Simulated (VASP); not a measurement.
All values below come from LDA (Ceperley-Alder, Perdew-Zunger), VASP's LDA PAW potentials (set 64) (plane waves; VASP).

A VASP calculation is set up with these files.

**POSCAR**
```
GaN
1
    1.5636689027    -2.7083539490     0.0000000000
    1.5636689027     2.7083539490     0.0000000000
    0.0000000000     0.0000000000     5.0916054699
Ga N
2 2
Direct
  0.6666670000   0.3333330000   0.5000507569
  0.3333330000   0.6666670000   0.0000507569
  0.6666670000   0.3333330000   0.8769492431
  0.3333330000   0.6666670000   0.3769492431
```

KPOINTS:
```
Automatic mesh
0
Gamma
9 9 5
0 0 0
```

INCAR:
```
! general
SYSTEM =GaN
PREC   =Accurate
ENCUT  =620
LREAL  =.FALSE.
LASPH  =.TRUE.

! electronic loop
EDIFF  =1E-6
NELM   =100
ALGO   =Normal
LMAXMIX=4

! smearing
ISMEAR =0
SIGMA  =0.05

! ions
IBRION =2
NSW    =40
ISIF   =4
EDIFFG =-0.005

! output
LWAVE  =.FALSE.
LCHARG =.FALSE.
```

POTCAR, in this order: Ga_d N (LDA.64 set). Program: vasp_std.

The run wrote:

OUTCAR:
```
 ion  position               nearest neighbor table
   1  0.667  0.333  0.500-   4 1.91   4 1.91   4 1.91   3 1.92
   2  0.333  0.667  0.000-   3 1.91   3 1.91   3 1.91   4 1.92
   3  0.667  0.333  0.877-   2 1.91   2 1.91   2 1.91   1 1.92
   4  0.333  0.667  0.377-   1 1.91   1 1.91   1 1.91   2 1.92
  LATTYP: Found a hexagonal cell.
 ALAT       =     3.1273377736
 C/A-ratio  =     1.6280957922
 Subroutine PRICEL returns:
 Original cell was already a primitive cell.
 Subroutine GETGRP returns: Found 12 space group operations
The static configuration has the point symmetry C_3v.
 The point group associated with its full space group is C_6v.
The dynamic configuration has the point symmetry C_3v.
 Subroutine INISYM returns: Found 12 space group operations
 Subroutine IBZKPT returns following result:
 Found     36 irreducible k-points:

 Following reciprocal coordinates:
            Coordinates               Weight
  0.000000  0.000000  0.000000      1.000000
  0.111111  0.000000  0.000000      6.000000
  0.222222  0.000000  0.000000      6.000000
  0.333333  0.000000  0.000000      6.000000
  0.444444  0.000000  0.000000      6.000000
  0.111111  0.111111  0.000000      6.000000
  0.222222  0.111111  0.000000     12.000000
  0.333333  0.111111  0.000000     12.000000
  0.444444  0.111111  0.000000      6.000000
  0.222222  0.222222  0.000000      6.000000
  0.333333  0.222222  0.000000     12.000000
  0.333333  0.333333  0.000000      2.000000
  0.000000  0.000000  0.200000      2.000000
  0.111111  0.000000  0.200000     12.000000
  0.222222  0.000000  0.200000     12.000000
  0.333333  0.000000  0.200000     12.000000
  0.444444  0.000000  0.200000     12.000000
  0.111111  0.111111  0.200000     12.000000
  0.222222  0.111111  0.200000     24.000000
  0.333333  0.111111  0.200000     24.000000
...
```

File OSZICAR:
```
       N       E                     dE             d eps       ncg     rms          rms(c)
DAV:   1     0.295158342870E+03    0.29516E+03   -0.20344E+04  1646   0.342E+03
DAV:   2     0.658152026800E+01   -0.28858E+03   -0.27980E+03  1722   0.579E+02
DAV:   3    -0.305875381675E+02   -0.37169E+02   -0.36638E+02  1776   0.164E+02
DAV:   4    -0.321350324428E+02   -0.15475E+01   -0.15410E+01  2222   0.345E+01
DAV:   5    -0.321595067685E+02   -0.24474E-01   -0.24465E-01  1756   0.394E+00    0.109E+01
DAV:   6    -0.278904030129E+02    0.42691E+01   -0.15543E+01  2884   0.616E+01    0.315E+00
DAV:   7    -0.279464563748E+02   -0.56053E-01   -0.16974E+00  1740   0.101E+01    0.260E+00
DAV:   8    -0.279078795500E+02    0.38577E-01   -0.32172E-01  2742   0.818E+00    0.921E-01
DAV:   9    -0.278843991212E+02    0.23480E-01   -0.12274E-01  2838   0.593E+00    0.271E-01
DAV:  10    -0.278852253878E+02   -0.82627E-03   -0.51950E-03  1964   0.830E-01    0.103E-01
DAV:  11    -0.278849570964E+02    0.26829E-03   -0.13647E-03  2574   0.737E-01    0.968E-03
DAV:  12    -0.278849759551E+02   -0.18859E-04   -0.19557E-04  1754   0.998E-02    0.144E-02
DAV:  13    -0.278849707362E+02    0.52189E-05   -0.20694E-05  2224   0.735E-02    0.344E-03
DAV:  14    -0.278849710079E+02   -0.27174E-06   -0.30047E-06  1706   0.165E-02
   1 F= -.27884971E+02 E0= -.27884971E+02  d E =-.278850E+02
       N       E                     dE             d eps       ncg     rms          rms(c)
DAV:   1    -0.278850916472E+02   -0.12091E-03   -0.21069E-02  1672   0.115E+00    0.586E-02
DAV:   2    -0.278850868641E+02    0.47831E-05   -0.62096E-04  2152   0.294E-01    0.339E-02
DAV:   3    -0.278850574149E+02    0.29449E-04   -0.41898E-05  2186   0.844E-02    0.594E-03
DAV:   4    -0.278850576492E+02   -0.23432E-06   -0.10022E-05  1772   0.307E-02    0.158E-03
DAV:   5    -0.278850576547E+02   -0.54497E-08   -0.44537E-07   966   0.805E-03
   2 F= -.27885058E+02 E0= -.27885058E+02  d E =-.866468E-04
       N       E                     dE             d eps       ncg     rms          rms(c)
DAV:   1    -0.278850694631E+02   -0.11814E-04   -0.29879E-03  1664   0.432E-01    0.221E-02
DAV:   2    -0.278850687238E+02    0.73926E-06   -0.88043E-05  2158   0.111E-01    0.128E-02
DAV:   3    -0.278850645106E+02    0.42133E-05   -0.56734E-06  1932   0.319E-02    0.226E-03
DAV:   4    -0.278850645620E+02   -0.51383E-07   -0.16457E-06  1148   0.129E-02
   3 F= -.27885065E+02 E0= -.27885065E+02  d E =-.935541E-04
       N       E                     dE             d eps       ncg     rms          rms(c)
DAV:   1    -0.278852803454E+02   -0.21583E-03   -0.56219E-03  1836   0.658E-01    0.853E-02
DAV:   2    -0.278851460812E+02    0.13426E-03   -0.37247E-04  1896   0.308E-01    0.516E-02
DAV:   3    -0.278850627941E+02    0.83287E-04   -0.15015E-04  2294   0.193E-01    0.519E-03
DAV:   4    -0.278850657493E+02   -0.29552E-05   -0.38029E-05  1614   0.659E-02    0.348E-03
DAV:   5    -0.278850654020E+02    0.34724E-06   -0.15768E-06  1080   0.150E-02
   4 F= -.27885065E+02 E0= -.27885065E+02  d E =-.840089E-06
       N       E                     dE             d eps       ncg     rms          rms(c)
DAV:   1    -0.278851249508E+02   -0.59201E-04   -0.12948E-03  1824   0.317E-01    0.408E-02
DAV:   2    -0.278850944990E+02    0.30452E-04   -0.86476E-05  1878   0.149E-01    0.247E-02
DAV:   3    -0.278850753117E+02    0.19187E-04   -0.34198E-05  2296   0.921E-02    0.245E-03
DAV:   4    -0.278850759895E+02   -0.67781E-06   -0.86473E-06  1608   0.317E-02
   5 F= -.27885076E+02 E0= -.27885076E+02  d E =-.114275E-04
```

OUTCAR:
```
------------------------ aborting loop because EDIFF is reached ----------------------------------------
  FORCE on cell =-STRESS in cart. coord.  units (eV):
  Direction    XX          YY          ZZ          XY          YZ          ZX
  --------------------------------------------------------------------------------------
  Total        1.7084780      1.7084779      1.7136607      0.0000000      0.0000000      0.0000000
  in kB       63.4724130     63.4724111     63.6649580      0.0000000      0.0000000      0.0000000
  external PRESSURE =      63.5365940 kB  Pullay stress =       0.0000000 kB
  volume of cell :       43.13
      direct lattice vectors                 reciprocal lattice vectors
     1.562877841 -2.706983786 -0.000000000     0.319922637 -0.184707423 -0.000000000
     1.562877841  2.706983786  0.000000000     0.319922637  0.184707423  0.000000000
     0.000000000 -0.000000000  5.096761088     0.000000000 -0.000000000  0.196203036
  FREE ENERGIE OF THE ION-ELECTRON SYSTEM (eV)
  ---------------------------------------------------
  free  energy   TOTEN  =       -27.8850759895 eV

  energy  without entropy=      -27.8850759895  energy(sigma->0) =      -27.88507599

 reached required accuracy - stopping structural energy minimisation
```
(Selected blocks of OUTCAR.)

**CONTCAR**
```
GaN
   1.00000000000000
     1.5628778405156143   -2.7069837859077239   -0.0000000000000000
     1.5628778405156143    2.7069837859077239    0.0000000000000000
     0.0000000000000000   -0.0000000000000000    5.0967610879734089
  Ga              N
     2     2
Direct
     0.6666669999999968    0.3333330000000032    0.5003638887187725
     0.3333330000000032    0.6666669999999968    0.0003638887187724
     0.6666669999999968    0.3333330000000032    0.8766361112812300
     0.3333330000000032    0.6666669999999968    0.3766361112812300
```

The compound is GaN in the wurtzite structure. This cell is one point of a volume scan, at 0.97 of the reference volume. Symmetry was kept, so distortions that lower it aren't found.
